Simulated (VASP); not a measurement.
Mo (bcc) relaxed at rising pressure, in one space group throughout; other phases were not tried. The pressures are those reached. These are PBE GGA, VASP's PBE PAW potentials (set 64) (plane waves; VASP) values and carry that method's errors.

```
P (GPa)  V (Å³/atom)    k-mesh
-------  -----------  --------
0.02          15.808  16×16×16
4.90          15.526  16×16×16
9.89          15.263  16×16×16
19.97         14.792  16×16×16
30.00         14.402  17×17×17
```

A change of mesh leaves a small step in the series.

Task: Fit an equation of state and predict the volume at 44.89 GPa.

Result: Least squares on the third-order Birch-Murnaghan form, P = (3B0/2)(y⁷ − y⁵)[1 + (3/4)(B′ − 4)(y² − 1)] with y = (V0/V)^(1/3), gives V0 = 15.811 Å³/atom, B0 = 256 GPa and B′ = 4.8, and so 13.906 Å³/atom. The run gave 13.885 Å³/atom, -0.2 % from the fit. The step in volume from the change of mesh at 30 GPa is about as large as this difference, so the difference is no test of the equation of state, and B′ is uncertain.

Pressures at which the relaxation failed are left out.
